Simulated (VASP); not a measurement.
Method: LDA (Ceperley-Alder, Perdew-Zunger), VASP's LDA PAW potentials (set 64) (plane waves; VASP 6.6.1).

VASP input:

File KPOINTS:
```
Automatic mesh
0
gamma
 4 5 2
0 0 0
```

POSCAR:
```
ZrS3
1
    5.2634070000     0.0000000000     0.0000000000
    0.0000000000     3.7115070000     0.0000000000
   -1.2077010000     0.0000000000     9.2703990000
Zr S
2 6
Direct
  0.2847600000   0.7500000000   0.6517900000
  0.7152400000   0.2500000000   0.3482100000
  0.8742600000   0.7500000000   0.1759100000
  0.1257400000   0.2500000000   0.8240900000
  0.2378600000   0.2500000000   0.4472100000
  0.7621400000   0.7500000000   0.5527900000
  0.5233800000   0.2500000000   0.8238100000
  0.4766200000   0.7500000000   0.1761900000
```

### INCAR
```
! general
SYSTEM  = ZrS3
PREC    = Accurate
ENCUT   = 300
LREAL   = .False.
LASPH   = .True.

! electronic loop
EDIFF   = 1E-6
NELM    = 100
ALGO    = Normal
LMAXMIX = 4

! smearing
ISMEAR  = 0
SIGMA   = 0.01

! ions
ISIF    = 2

! output
LWAVE   = .False.
LCHARG  = .False.
```

POTCAR, in this order: Zr_sv S (LDA.64 set). Program: vasp_std.

At this cut-off the stress carries a Pulay error, which pulls relaxed volumes low.

Problem. What does the run give for the energy per atom (σ→0), pressure, largest force?

Solution. 
- energy per atom (σ→0): -7.076 eV/atom
- pressure: -8.51 GPa
- largest force: 0.796 eV/Å

**OSZICAR**
```
...
DAV:   8    -0.566140413413E+02    0.18810E-01   -0.19843E-01  1692   0.194E+00    0.103E+00
DAV:   9    -0.566097146478E+02    0.43267E-02   -0.19358E-02  1824   0.667E-01    0.676E-01
DAV:  10    -0.566094092379E+02    0.30541E-03   -0.65616E-03  1724   0.365E-01    0.314E-01
DAV:  11    -0.566092899273E+02    0.11931E-03   -0.74065E-04  1568   0.118E-01    0.695E-02
DAV:  12    -0.566092949294E+02   -0.50021E-05   -0.79282E-05  1700   0.407E-02    0.369E-02
DAV:  13    -0.566092967414E+02   -0.18120E-05   -0.96790E-06  1728   0.121E-02    0.130E-02
DAV:  14    -0.566092964913E+02    0.25012E-06   -0.77788E-06  1532   0.111E-02
   1 F= -.56609296E+02 E0= -.56609296E+02  d E =-.298104E-68
```

The structure is a computed database's ZrS3 entry with its cell scaled, so the pressure and forces aren't those of the equilibrium crystal; how the entry stands against other phases isn't given here. The cell was not relaxed at this level.
